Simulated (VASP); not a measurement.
# YNiC2 with rev-vdW-DF2 + U: from relaxation to properties, part 8 of 11

What structure and properties does rev-vdW-DF2 + U give YNiC2, and how near are they to the measured ones? The start is a computed cell from the Materials Project.

VASP 6.6.1, plane waves and PAW; the level of theory is named at each step.

Still holding for the runs below: This run allows spin, but its moments start at zero, where symmetry between the spins tends to hold them, although Ni can carry a moment. Its electron count is odd, so without a moment it is a metal by construction. A U on the itinerant d states of such a compound is hard to justify; it moves the bands at the Fermi level.

So far. Step 8 (Second relaxation): It ends with a largest force of 0.008 eV/Å and a pressure of -0.01 GPa. The volume moved by only 0.10 %, so the volume is settled. Step 9 (Single point with fields (rev-vdW-DF2 + U)): In this run the pressure is 0.04 GPa, small enough to go on. The relaxed cell has a, b, c = 3.551, 4.466, 5.954 Å (conventional setting).

### Step 10. Band structure (rev-vdW-DF2 + U)

Level of this step: rev-vdW-DF2, DFT+U (Ni d 5 eV), zero-moment start; plane waves and PAW (Y_sv, Ni, C) (VASP).

The mesh alone shows little of the dispersion and can miss band extrema, so KPOINTS_OPT adds a path through the symmetry points after the self-consistent cycle.

INCAR reads:

```
SYSTEM = YNiC2
PREC = Accurate
ENCUT = 520
EDIFF = 1E-06
NELM = 100
ISMEAR = 0
SIGMA = 0.05
LREAL = .FALSE.
ALGO = Normal
GGA = MK
AGGAC = 0
LUSE_VDW = .TRUE.
PARAM1 = 0.1234
PARAM2 = 0.711357
ZAB_VDW = -1.8867
LASPH = .TRUE.
NBANDS = 30
ISPIN = 2
MAGMOM = 0 0 -0 -0
LDAU = .TRUE.
LDAUTYPE = 2
LDAUL = -1 2 -1
LDAUU = 0 5 0
LDAUJ = 0 0 0
LDAUPRINT = 1
LMAXMIX = 4
LORBIT = 11
LWAVE = .FALSE.
LCHARG = .FALSE.
KPAR = 8
```

POSCAR reads:

```
YNiC2
1.0
    3.5512842916      0.0000000000      0.0000000000
    0.0000000000      2.2331535195      2.9770357815
    0.0000000000     -2.2331535195      2.9770357815
Y Ni C
1 1 2
Direct
    0.0000000000      0.0029138797      0.0029138797
    0.5000000000      0.6118816285      0.6118816285
    0.5000000000      0.4574592388      0.1507452529
    0.5000000000      0.1507452529      0.4574592388
```

KPOINTS reads:

```
Automatic mesh
0
Gamma
8 8 8
0 0 0
```

KPOINTS_OPT reads:

```
Line mode
16
Line-mode
Reciprocal
  0.00000000   0.00000000   0.00000000 GAMMA
  0.00000000   0.39067245  -0.39067245 X

  0.00000000   0.39067245  -0.39067245 X
  0.00000000   0.00000000  -0.50000000 S

  0.00000000   0.00000000  -0.50000000 S
 -0.50000000   0.00000000  -0.50000000 R

 -0.50000000   0.00000000  -0.50000000 R
 -0.50000000   0.39067245  -0.39067245 A

 -0.50000000   0.39067245  -0.39067245 A
 -0.50000000   0.00000000   0.00000000 Z

 -0.50000000   0.00000000   0.00000000 Z
  0.00000000   0.00000000   0.00000000 GAMMA

  0.00000000   0.00000000   0.00000000 GAMMA
  0.00000000  -0.50000000  -0.50000000 Y

  0.00000000  -0.50000000  -0.50000000 Y
  0.00000000  -0.39067245  -0.60932755 X1

  0.00000000  -0.39067245  -0.60932755 X1
 -0.50000000  -0.39067245  -0.60932755 A1

 -0.50000000  -0.39067245  -0.60932755 A1
 -0.50000000  -0.50000000  -0.50000000 T

 -0.50000000  -0.50000000  -0.50000000 T
  0.00000000  -0.50000000  -0.50000000 Y

 -0.50000000   0.00000000   0.00000000 Z
 -0.50000000  -0.50000000  -0.50000000 T
```

Potentials, in the order of the species: Y_sv, Ni and C (PBE family, release 64).

The run is started by

```console
mpirun -np 8 vasp_std
```

The log of the run:

```text
[... set-up lines as in an earlier step ...]
 entering main loop
       N       E                     dE             d eps       ncg     rms          rms(c)
DAV:   1     0.183512494411E+03    0.18351E+03   -0.13140E+04 12616   0.108E+03
DAV:   2    -0.104716571443E+02   -0.19398E+03   -0.17659E+03 13138   0.279E+02
DAV:   3    -0.269781721999E+02   -0.16507E+02   -0.15928E+02 15042   0.766E+01
DAV:   4    -0.274204813790E+02   -0.44231E+00   -0.43934E+00 15892   0.115E+01
DAV:   5    -0.274295482129E+02   -0.90668E-02   -0.90655E-02 14900   0.172E+00    0.348E+01
DAV:   6    -0.268514368452E+02    0.57811E+00   -0.56591E+01 17646   0.744E+01    0.275E+01
DAV:   7    -0.230339558068E+02    0.38175E+01   -0.19008E+01 16044   0.669E+01    0.227E+01
DAV:   8    -0.227988120141E+02    0.23514E+00   -0.15519E+00 18688   0.116E+01    0.129E+01
DAV:   9    -0.228170785249E+02   -0.18267E-01   -0.17738E-01 19282   0.345E+00    0.150E+00
DAV:  10    -0.227955214215E+02    0.21557E-01   -0.16304E-01 16230   0.480E+00    0.668E-01
DAV:  11    -0.227941698098E+02    0.13516E-02   -0.10765E-02 17936   0.112E+00    0.303E-01
DAV:  12    -0.227943693696E+02   -0.19956E-03   -0.80898E-04 16088   0.178E-01    0.719E-02
DAV:  13    -0.227943657188E+02    0.36508E-05   -0.14193E-04 18156   0.108E-01    0.242E-02
DAV:  14    -0.227943721967E+02   -0.64779E-05   -0.14714E-05 17750   0.240E-02    0.172E-02
DAV:  15    -0.227943739962E+02   -0.17995E-05   -0.51167E-06 14554   0.237E-02    0.473E-03
DAV:  16    -0.227943744047E+02   -0.40847E-06   -0.11693E-06  8934   0.700E-03
   1 F= -.22794374E+02 E0= -.22793346E+02  d E =-.205695E-02  mag=     0.0000
 Start KPOINTS_OPT (optional k-point list driver)
k-point batch [1-105\192]
       N       E                     dE             ncg
DAV:   1     0.653369709781E+04   -0.70916E+05    12616
DAV:   2    -0.127225885914E+05   -0.19256E+05    13070
DAV:   3    -0.143076646547E+05   -0.15851E+04    15076
DAV:   4    -0.143498168687E+05   -0.42152E+02    15820
DAV:   5    -0.143505796313E+05   -0.76276E+00    14800
DAV:   6    -0.143505976159E+05   -0.17985E-01    15866
DAV:   7    -0.143505983133E+05   -0.69744E-03    15948
DAV:   8    -0.143505983386E+05   -0.25242E-04    14416
DAV:   9    -0.143505983396E+05   -0.10684E-05     9930
DAV:  10    -0.143505983399E+05   -0.24332E-06     9140
k-point batch [106-192\192]
       N       E                     dE             ncg
DAV:   1     0.823765976117E+04   -0.85026E+05    10488
DAV:   2    -0.767910032223E+04   -0.15917E+05    10790
DAV:   3    -0.900931236998E+04   -0.13302E+04    12634
DAV:   4    -0.904502879114E+04   -0.35716E+02    13122
DAV:   5    -0.904568422458E+04   -0.65543E+00    12104
DAV:   6    -0.904569978507E+04   -0.15560E-01    13162
DAV:   7    -0.904570040739E+04   -0.62232E-03    13260
DAV:   8    -0.904570042797E+04   -0.20584E-04    11996
DAV:   9    -0.904570042884E+04   -0.86679E-06     8020
```

The job ended after 2.7 min (8 MPI ranks of AMD EPYC 7R43, shared host; peak memory 4.4 GiB; 21 min of CPU time).

Parts of OUTCAR (step 10):

```text
   k-points           NKPTS =    105   k-points in BZ     NKDIM =    105   number of bands    NBANDS=     30

   NELECT =      29.0000    total number of electrons

atom =   2  type =  2  l = 2

 onsite density matrix

spin component  1

spin component  2

 occupancies and eigenvectors

  o =  0.7555  v =  0.0000  0.0000  0.0000  0.0000  0.0000  0.0000  1.0000  0.0000  0.0000  0.0000      0.0000  0.0000  0.0000  0.0000  0.0000  0.0000  0.0000  0.0000  0.0000  0.0000
  o =  0.7555  v =  0.0000  1.0000  0.0000  0.0000  0.0000  0.0000  0.0000  0.0000  0.0000  0.0000      0.0000  0.0000  0.0000  0.0000  0.0000  0.0000  0.0000  0.0000  0.0000  0.0000
  o =  0.8807  v =  0.0000  0.0000  0.0000  0.0000  0.0000  0.0000  0.0000 -0.6277  0.0000  0.7784      0.0000  0.0000  0.0000  0.0000  0.0000  0.0000  0.0000  0.0000  0.0000  0.0000
  o =  0.8807  v =  0.0000  0.0000 -0.6277  0.0000  0.7784  0.0000  0.0000  0.0000  0.0000  0.0000      0.0000  0.0000  0.0000  0.0000  0.0000  0.0000  0.0000  0.0000  0.0000  0.0000
  o =  0.8866  v =  0.0000  0.0000  0.0000  0.0000  0.0000  1.0000  0.0000  0.0000  0.0000  0.0000      0.0000  0.0000  0.0000  0.0000  0.0000  0.0000  0.0000  0.0000  0.0000  0.0000
  o =  0.8866  v =  1.0000  0.0000  0.0000  0.0000  0.0000  0.0000  0.0000  0.0000  0.0000  0.0000      0.0000  0.0000  0.0000  0.0000  0.0000  0.0000  0.0000  0.0000  0.0000  0.0000
  o =  0.9168  v =  0.0000  0.0000  0.0000  0.0000  0.0000  0.0000  0.0000 -0.7784  0.0000 -0.6277      0.0000  0.0000  0.0000  0.0000  0.0000  0.0000  0.0000  0.0000  0.0000  0.0000
  o =  0.9168  v =  0.0000  0.0000 -0.7784  0.0000 -0.6277  0.0000  0.0000  0.0000  0.0000  0.0000      0.0000  0.0000  0.0000  0.0000  0.0000  0.0000  0.0000  0.0000  0.0000  0.0000
  o =  0.9371  v =  0.0000  0.0000  0.0000  0.0000  0.0000  0.0000  0.0000  0.0000 -1.0000  0.0000      0.0000  0.0000  0.0000  0.0000  0.0000  0.0000  0.0000  0.0000  0.0000  0.0000
  o =  0.9371  v =  0.0000  0.0000  0.0000 -1.0000  0.0000  0.0000  0.0000  0.0000  0.0000  0.0000      0.0000  0.0000  0.0000  0.0000  0.0000  0.0000  0.0000  0.0000  0.0000  0.0000

 E-fermi :   6.8259

 spin component 1
 k-point     1 :       0.0000    0.0000    0.0000
  band No.  band energies     occupation
    ...
     10       2.8651      1.00000
     11       3.5146      1.00000
     12       3.7377      1.00000
     13       4.9236      1.00000
     14       5.2490      1.00000
     15       7.1931      0.00000
     16       7.4313      0.00000
     17       8.8170      0.00000
     18      10.5529      0.00000
     19      10.6187      0.00000
    ...

 k-point     2 :       0.1250    0.0000    0.0000
  band No.  band energies     occupation
    ...
     10       3.3105      1.00000
     11       3.4858      1.00000
     12       3.7662      1.00000
     13       4.7823      1.00000
     14       5.3276      1.00000
     15       7.2092      0.00000
     16       7.5019      0.00000
     17       8.3747      0.00000
     18       9.8773      0.00000
     19      11.0126      0.00000
    ...

Total vdW correction in eV:      3.8952548

  Total        0.0072297      0.0116213     -0.0336423      0.0000000      0.0000000      0.0000000
  in kB        0.2453098      0.3943200     -1.1415065      0.0000000      0.0000000      0.0000000
  external PRESSURE =      -0.1672922 kB  Pullay stress =       0.0000000 kB

 POSITION                                       TOTAL-FORCE (eV/Angst)
 -----------------------------------------------------------------------------------
      0.00000      0.00000      0.01735         0.000000      0.000000     -0.001207
      1.77564      0.00000      3.64319         0.000000      0.000000     -0.008254
      1.77564      0.68494      1.81065         0.000000      0.005126      0.004730
      1.77564     -0.68494      1.81065         0.000000     -0.005126      0.004730
 -----------------------------------------------------------------------------------
    total drift:                                0.000000      0.000000     -0.000268

  FREE ENERGIE OF THE ION-ELECTRON SYSTEM (eV)
  ---------------------------------------------------
  free  energy   TOTEN  =       -22.7943744047 eV

  energy  without entropy=      -22.7923174531  energy(sigma->0) =      -22.79334593

Total vdW correction in eV:      3.8952871

 magnetization (x)
# of ion       s       p       d       f       tot
--------------------------------------------------
    1       -0.000   0.000   0.000  -0.000   0.000
    2        0.000   0.000   0.000   0.000   0.000
    3        0.000  -0.000   0.000   0.000   0.000
    4        0.000  -0.000   0.000   0.000   0.000
--------------------------------------------------
tot         -0.000   0.000   0.000  -0.000   0.000

[... 9 parts as in an earlier step ...]

[... 8 further parts left out ...]
```

This step gave:

- bands: 30
- pressure: -0.01673 GPa

Both spin channels agree. Electronic bands along the path, in eV, zero at the Fermi level; # counts the bands kept:

```csv
point,#6,#7,#8,#9,#10,#11,#12,#13
Γ,-3.31,-3.09,-1.90,-1.58,0.37,0.61,1.99,3.73
0.47 of the way,-3.59,-3.29,-2.37,-1.73,1.01,1.08,2.00,3.43
X,-3.57,-3.29,-3.06,-1.66,0.64,1.83,2.56,3.51
0.47 of the way,-3.46,-3.42,-2.34,-2.00,0.66,1.19,2.13,3.91
S,-3.38,-3.37,-2.46,-1.78,0.20,1.42,2.57,3.64
0.47 of the way,-3.39,-3.12,-2.57,-1.63,-0.35,1.64,2.73,4.05
R,-3.45,-2.78,-2.39,-1.58,-1.19,2.60,2.87,4.70
0.47 of the way,-3.75,-2.56,-2.53,-1.95,-0.86,2.31,2.93,4.91
A,-3.46,-3.04,-2.30,-2.19,-0.32,1.74,3.81,4.98
0.47 of the way,-3.54,-2.94,-2.45,-1.20,-1.06,1.86,3.52,4.16
Z,-3.57,-2.40,-2.35,-1.03,-0.84,0.13,2.03,3.88
0.47 of the way,-3.46,-2.74,-2.33,-1.28,-0.03,0.54,1.49,2.89
Γ,-3.31,-3.09,-1.90,-1.58,0.37,0.61,1.99,3.73
0.53 of the way,-3.68,-2.95,-2.90,-2.44,1.16,1.50,1.64,2.69
Y,-3.76,-3.65,-2.97,-1.71,1.30,1.76,2.93,3.77
0.47 of the way,-3.67,-3.59,-3.01,-1.70,1.11,1.78,2.82,3.74
X1,-3.57,-3.29,-3.06,-1.66,0.64,1.83,2.56,3.51
0.47 of the way,-3.34,-3.16,-3.05,-1.87,0.39,1.80,3.10,4.24
A1,-3.46,-3.04,-2.30,-2.19,-0.32,1.74,3.81,4.98
0.53 of the way,-3.74,-2.95,-2.21,-2.18,-0.40,1.81,4.35,4.96
T,-3.70,-2.91,-2.22,-2.15,-0.44,1.86,4.56,5.01
0.47 of the way,-3.68,-3.10,-2.94,-1.84,0.56,1.57,3.51,4.35
Y,-3.76,-3.65,-2.97,-1.71,1.30,1.76,2.93,3.77
jump to Z,-3.57,-2.40,-2.35,-1.03,-0.84,0.13,2.03,3.88
0.47 of the way,-3.26,-2.92,-2.81,-1.92,0.09,0.42,1.83,4.44
T,-3.70,-2.91,-2.22,-2.15,-0.44,1.86,4.56,5.01
```

Of the projections kept (Y, Ni, C), the largest for each band there; the rest of the weight can lie on other orbitals:

```csv
point,#6,#7,#8,#9,#10,#11,#12,#13
Γ,Ni 0.96,Ni 0.81,Ni 0.59,Ni 0.69,Y 0.69,Ni 0.57,C 0.55,Y 0.96
X,Ni 0.86,Ni 0.94,Ni 0.66,Ni 0.74,Y 0.45,Y 0.69,Y 0.49,Y 0.85
S,Ni 0.87,Ni 0.94,Ni 0.74,Ni 0.67,Y 0.48,C 0.46,Y 0.73,Y 0.91
R,Ni 0.96,Ni 0.60,Ni 0.96,Ni 0.65,Ni 0.51,Ni 0.47,Y 0.73,Y 0.85
A,Ni 0.91,Ni 0.73,Ni 0.78,Ni 0.92,Y 0.58,Y 0.38,C 0.48,Y 0.94
Z,Ni 0.96,C 0.35,Ni 0.96,Ni 0.71,Y 0.47,Ni 0.78,Y 0.66,Y 0.88
```

There is no gap at this level.

Of the bands kept, 1 crosses the Fermi level on this path.

[end of part 8 of 11]

[Lines on the potential files, build, host, timing and source positions are cut from VASP's logs without a mark.]

[Logs are printed without paths, hosts, clocks, repeated set-up lines and the standing remarks that a program may print on its own settings, such as how far it seeks lower states.]

[Hosts, paths, dates, database ids (printed as entryN), source tags and the programs' standing remarks are cut or masked in the printed files.]

[A measured line is paired with the nearest computed mode of its activity, which favours agreement.]

[In band tables of VASP the shares of atoms and orbitals are scaled to a sum of 1 inside the atoms' spheres.]
